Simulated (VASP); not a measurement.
# LuCd (Pm-3m) in VASP: single point with PBEsol

Aim: the single point of LuCd with PBEsol.

Everything below comes from runs of VASP 6.6.1. Logs are shortened: lines on timing, memory, paths and dates and some standing lists are left out, and cuts for length are marked.

## (1) The cell of the first run

It takes space group Pm-3m (No. 221, cubic). The conventional cell has a = 3.607 Å, b = 3.607 Å, c = 3.607 Å, α = 90.00°, β = 90.00°, γ = 90.00°. Within 4.1 Å of Lu (site symmetry m-3m) lie 8 Cd at 3.12 Å and 6 Lu at 3.61 Å. Within 4.1 Å of Cd (site symmetry m-3m) lie 8 Lu at 3.12 Å and 6 Cd at 3.61 Å.

## (2) Single point, PBEsol

INCAR reads:

```
PREC = Accurate
ENCUT = 520
EDIFF = 1E-6
ISMEAR = -1
SIGMA = 0.05
LREAL = False
LASPH = True
NELM = 80
ALGO = Normal
ISIF = 2
LWAVE = False
LCHARG = False
GGA = PS
NBANDS = 26
```

KPOINTS reads:

```
regular mesh
0
Gamma
  11 11 11
```

POSCAR reads:

```
LuCd
1.0
    3.6070620490      0.0000000000      0.0000000000
    0.0000000000      3.6070620490      0.0000000000
    0.0000000000      0.0000000000      3.6070620490
Lu Cd
1 1
Direct
    0.5000000000      0.5000000000      0.5000000000
    0.0000000000      0.0000000000      0.0000000000
```

Potentials or basis: VASP PAW PBE potentials, release 64 (Lu, Cd).

On the command line:

```console
> cat potpaw_PBE.64/Lu/POTCAR potpaw_PBE.64/Cd/POTCAR > POTCAR
> mpirun -np 1 vasp_std > vasp.out
```

OUTCAR:

```text
PREC = Accurate
   ENCUT = 520
   EDIFF = 1E-6
   ISMEAR = -1
   LREAL = False
   LASPH = True
   NELM = 80
   ISIF = 2
   GGA = PS

 ion  position               nearest neighbor table
   1  0.500  0.500  0.500-   2 3.12   2 3.12   2 3.12   2 3.12   2 3.12   2 3.12   2 3.12   2 3.12

   2  0.000  0.000  0.000-   1 3.12   1 3.12   1 3.12   1 3.12   1 3.12   1 3.12   1 3.12   1 3.12

  LATTYP: Found a simple cubic cell.
 ALAT       =     3.6070620490

  Lattice vectors:

 A1 = (   3.6070620490,   0.0000000000,   0.0000000000)
 A2 = (   0.0000000000,   3.6070620490,   0.0000000000)
 A3 = (   0.0000000000,   0.0000000000,   3.6070620490)

Analysis of symmetry for initial positions (statically):
=====================================================================
 Subroutine PRICEL returns:
 Original cell was already a primitive cell.

 Routine SETGRP: Setting up the symmetry group for a
 simple cubic supercell.

 Subroutine GETGRP returns: Found 48 space group operations
 (whereof 48 operations were pure point group operations)
 out of a pool of 48 trial point group operations.

The static configuration has the point symmetry O_h .

Analysis of symmetry for dynamics (positions and initial velocities):
=====================================================================
 Subroutine PRICEL returns:
 Original cell was already a primitive cell.

 Routine SETGRP: Setting up the symmetry group for a
 simple cubic supercell.

 Subroutine GETGRP returns: Found 48 space group operations
 (whereof 48 operations were pure point group operations)
 out of a pool of 48 trial point group operations.

The dynamic configuration has the point symmetry O_h .

 Subroutine INISYM returns: Found 48 space group operations
 (whereof 48 operations are pure point group operations),
 and found     1 'primitive' translations

----------------------------------------------------------------------------------------

                                     Primitive cell

  volume of cell :      46.9311

  direct lattice vectors                    reciprocal lattice vectors
     3.607062049  0.000000000  0.000000000     0.277233933  0.000000000  0.000000000
     0.000000000  3.607062049  0.000000000     0.000000000  0.277233933  0.000000000
     0.000000000  0.000000000  3.607062049     0.000000000  0.000000000  0.277233933

  length of vectors
     3.607062049  3.607062049  3.607062049     0.277233933  0.277233933  0.277233933

  position of ions in fractional coordinates (direct lattice)
     0.500000000  0.500000000  0.500000000
     0.000000000  0.000000000  0.000000000

  ion indices of the primitive-cell ions
   primitive index   ion index
                 1           1
                 2           2

----------------------------------------------------------------------------------------

 KPOINTS: regular mesh

Automatic generation of k-mesh.
 Grid dimensions read from file:
 generate k-points for:   11   11   11

 Generating k-lattice:

  Cartesian coordinates                     Fractional coordinates (reciprocal lattice)
     0.025203085  0.000000000  0.000000000     0.090909091  0.000000000  0.000000000
     0.000000000  0.025203085  0.000000000     0.000000000  0.090909091  0.000000000
     0.000000000  0.000000000  0.025203085     0.000000000  0.000000000  0.090909091

  Length of vectors
     0.025203085  0.025203085  0.025203085

  Shift w.r.t. Gamma in fractional coordinates (k-lattice)
     0.000000000  0.000000000  0.000000000

 Subroutine IBZKPT returns following result:
 ===========================================

 Found     56 irreducible k-points:

 Following reciprocal coordinates:
            Coordinates               Weight
  0.000000  0.000000  0.000000      1.000000
  0.090909  0.000000  0.000000      6.000000
  0.181818  0.000000  0.000000      6.000000
  0.272727  0.000000  0.000000      6.000000
  0.363636  0.000000  0.000000      6.000000
  0.454545  0.000000  0.000000      6.000000
[... 16 lines left out ...]
  0.181818  0.090909  0.090909     24.000000
  0.272727  0.090909  0.090909     24.000000
 [... further k-points ...]
   k-points           NKPTS =     56   k-points in BZ     NKDIM =     56   number of bands    NBANDS=     26
   number of dos      NEDOS =    301   number of ions     NIONS =      2
   total plane-waves  NPLWV =  21952
   dimension x,y,z NGX =    28 NGY =   28 NGZ =   28
   dimension x,y,z NGXF=    56 NGYF=   56 NGZF=   56
   ions per type =               1   1
   NGX,Y,Z   is equivalent  to a cutoff of  12.90, 12.90, 12.90 a.u.
   NGXF,Y,Z  is equivalent  to a cutoff of  25.81, 25.81, 25.81 a.u.
 SYSTEM =  unknown system
   PREC   = accura    normal or accurate (medium, high low for compatibility)
   ISTART =      0    job   : 0-new  1-cont  2-samecut
   ICHARG =      2    charge: 1-file 2-atom 10-const
   ISPIN  =      1    spin polarized calculation?
   LNONCOLLINEAR =      F non collinear calculations
   LSORBIT =      F    spin-orbit coupling
   LASPH  =      T    aspherical Exc in radial PAW
   ENCUT  =  520.0 eV  38.22 Ry    6.18 a.u.   6.71  6.71  6.71*2*pi/ulx,y,z
   NELM   =     80;   NELMIN=  2; NELMDL= -5     # of ELM steps
   EDIFF  = 0.1E-05   stopping-criterion for ELM
   LREAL  =      F    real-space projection
   EDIFFG = 0.1E-04   stopping-criterion for IOM
   NSW    =      0    number of steps for IOM
   IBRION =     -1    ionic relax: 0-MD 1-quasi-New 2-CG
   NFREE  =      0    steps in history (QN), initial steepest desc. (CG)
   ISIF   =      2    stress and relaxation
   ISYM   =      2    0-nonsym 1-usesym 2-fastsym
   POTIM  = 0.5000    time-step for ionic-motion
   TEBEG  =    0.0;   TEEND  =   0.0 temperature during run
   PSTRESS=    0.0 pullay stress
   NELECT =      37.0000    total number of electrons
   NUPDOWN=      -1.0000    fix difference up-down
   EMIN   =  10.00;   EMAX   =-10.00  energy-range for DOS
   EFERMI =   0.00;   METHOD = LEGACY
   ISMEAR =    -1;   SIGMA  =   0.05  broadening in eV -4-tet -1-fermi 0-gaus
   EFERMI_NEDOS =   21; number of points for ismear=-14 and -15
   IALGO  =     38    algorithm
   IMIX   =      4    mixing-type and parameters
     AMIX     =   0.40;   BMIX     =  1.00
     AMIX_MAG =   1.60;   BMIX_MAG =  1.00
  volume/ion in A,a.u.               =      23.47       158.35
  Fermi-wavevector in a.u.,A,eV,Ry     =   1.512360  2.857946 31.119683  2.287232
  Thomas-Fermi vector in A             =   2.622294
   LORBIT       =      0    0 simple, 1 ext, 2 COOP (PROOUT), +10 PAW based schemes
   GGA     = PS    functional components
   LHFCALC =     F    Hartree Fock is set to
   AEXX    =    0.0000 exact exchange contribution
   IVDW    =     0    specifies the selected vdW correction
   LEPSILON=     F    determine dielectric tensor
   LRPA    =     F    only Hartree local field effects (RPA)
 non-spin polarized calculation
  energy-cutoff  :      520.00
  volume of cell :       46.93
 maximum number of plane-waves:      1281
 NGX is ok and might be reduce to    28
   NGX = 13   NGY = 13   NGZ = 13

 number of electron      37.0000003 magnetization

 Free energy of the ion-electron system (eV)
  ---------------------------------------------------
  ext. energy  EPLUGINS =         0.00000000
  ---------------------------------------------------
  free energy    TOTEN  =        -6.77377561 eV

  energy without entropy =       -6.76360959  energy(sigma->0) =       -6.76869260

 E-fermi :   2.8435     XC(G=0): -11.3700

 val. band max:        2.8327178435   @ k =   0.1818   0.1818   0.0909
 cond. band min:       2.9009622887   @ k =   0.1818   0.1818   0.1818
 fundamental gap:      0.0682444452
 Fermi energy:         2.8434667733

 k-point     1 :       0.0000    0.0000    0.0000
  band No.  band energies     occupation
      1     -53.7910      2.00000
      2     -24.3756      2.00000
      3     -24.3756      2.00000
      4     -24.3756      2.00000
      5      -6.0774      2.00000
      6      -6.0774      2.00000
[... 18 lines left out ...]
     25       7.5441      0.00000
     26      11.4279      0.00000

 k-point     2 :       0.0909    0.0000    0.0000
  band No.  band energies     occupation
      1     -53.7906      2.00000
      2     -24.3905      2.00000
      3     -24.3745      2.00000
      4     -24.3745      2.00000
      5      -6.0708      2.00000
      6      -6.0487      2.00000
[... 18 lines left out ...]
     25       8.4749      0.00000
     26      11.9957      0.00000

 k-point     3 :       0.1818    0.0000    0.0000
  band No.  band energies     occupation
      1     -53.7894      2.00000
      2     -24.4302      2.00000
      3     -24.3716      2.00000
      4     -24.3716      2.00000
      5      -6.0530      2.00000
      6      -5.9731      2.00000
[... 18 lines left out ...]
     25       9.5851      0.00000
     26      12.8454      0.00000

 k-point     4 :       0.2727    0.0000    0.0000
  band No.  band energies     occupation
      1     -53.7879      2.00000
      2     -24.4817      2.00000
      3     -24.3678      2.00000
      4     -24.3678      2.00000
      5      -6.0296      2.00000
      6      -5.8763      2.00000
[... 18 lines left out ...]
     25      10.7574      0.00000
     26      12.6316      0.00000

 k-point     5 :       0.3636    0.0000    0.0000
  band No.  band energies     occupation
      1     -53.7865      2.00000
      2     -24.5284      2.00000
      3     -24.3643      2.00000
      4     -24.3643      2.00000
      5      -6.0079      2.00000
      6      -5.7890      2.00000
[... 18 lines left out ...]
     25      11.9807      0.00000
     26      11.9807      0.00000

 k-point     6 :       0.4545    0.0000    0.0000
  band No.  band energies     occupation
      1     -53.7856      2.00000
      2     -24.5559      2.00000
      3     -24.3622      2.00000
      4     -24.3622      2.00000
      5      -5.9949      2.00000
      6      -5.7985      2.00000
[... 427 lines left out ...]
 k-point    21 :       0.4545    0.4545    0.0000
  band No.  band energies     occupation
      1     -53.7804      2.00000
      2     -24.5305      2.00000
      3     -24.5300      2.00000
      4     -24.3451      2.00000
      5      -6.1395      2.00000
      6      -5.9088      2.00000
[... 18 lines left out ...]
     25      10.2165      0.00000
     26      11.3363      0.00000

 k-point    22 :       0.0909    0.0909    0.0909
  band No.  band energies     occupation
      1     -53.7897      2.00000
      2     -24.3901      2.00000
      3     -24.3872      2.00000
      4     -24.3872      2.00000
      5      -6.0248      2.00000
      6      -6.0248      2.00000
[... 18 lines left out ...]
     25       8.6169      0.00000
     26      13.2427      0.00000

 k-point    23 :       0.1818    0.0909    0.0909
  band No.  band energies     occupation
      1     -53.7885      2.00000
      2     -24.4275      2.00000
      3     -24.3856      2.00000
      4     -24.3842      2.00000
      5      -6.0094      2.00000
      6      -5.9481      2.00000
[... 18 lines left out ...]
     25       9.5798      0.00000
     26      13.8926      0.00000

 k-point    24 :       0.2727    0.0909    0.0909
  band No.  band energies     occupation
      1     -53.7870      2.00000
      2     -24.4784      2.00000
      3     -24.3812      2.00000
      4     -24.3803      2.00000
      5      -5.9891      2.00000
      6      -5.8504      2.00000
[... 18 lines left out ...]
     25      10.7026      0.00000
     26      13.0570      0.00000

 [... further k-points ...]

------------------------ aborting loop because EDIFF is reached ----------------------------------------

  FORCE on cell =-STRESS in cart. coord.  units (eV):
  Direction    XX          YY          ZZ          XY          YZ          ZX
  --------------------------------------------------------------------------------------
  -------------------------------------------------------------------------------------
  Total        0.0641868      0.0641868      0.0641868      0.0000000     -0.0000000      0.0000000
  in kB        2.1912665      2.1912665      2.1912665      0.0000000     -0.0000000      0.0000000
  external PRESSURE =       2.1912665 kB  Pullay stress =       0.0000000 kB

 VOLUME and BASIS-vectors are now :
 -----------------------------------------------------------------------------
  energy-cutoff  :      520.00
  volume of cell :       46.93
      direct lattice vectors                 reciprocal lattice vectors
     3.607062049  0.000000000  0.000000000     0.277233933  0.000000000  0.000000000
     0.000000000  3.607062049  0.000000000     0.000000000  0.277233933  0.000000000
     0.000000000  0.000000000  3.607062049     0.000000000  0.000000000  0.277233933

 POSITION                                       TOTAL-FORCE (eV/Angst)
 -----------------------------------------------------------------------------------
      1.80353      1.80353      1.80353         0.000000      0.000000      0.000000
      0.00000      0.00000      0.00000         0.000000      0.000000      0.000000
 -----------------------------------------------------------------------------------
    total drift:                                0.000000      0.000000      0.000000

  FREE ENERGIE OF THE ION-ELECTRON SYSTEM (eV)
  ---------------------------------------------------
  free  energy   TOTEN  =        -6.7737756123 eV

  energy  without entropy=       -6.7636095870  energy(sigma->0) =       -6.76869260
```

It took 43 s on 1 thread of AMD EPYC 7R13 (Zen 3), shared host; peak memory 0.19 GiB.

Results:

```yaml
Free_energy: -6.7738 eV
Pressure: 0.2 GPa
Band_gap_on_the_k_mesh: zero (an odd number of electrons rules out a gap without spin polarisation)
```

Caveat: the PAW data sets were made with another functional, which shifts forces and pressure a little; spin-orbit coupling is left out, which moves the levels of the heavy elements.

The gap in the log of VASP goes by the Fermi energy; the results here count the filled bands.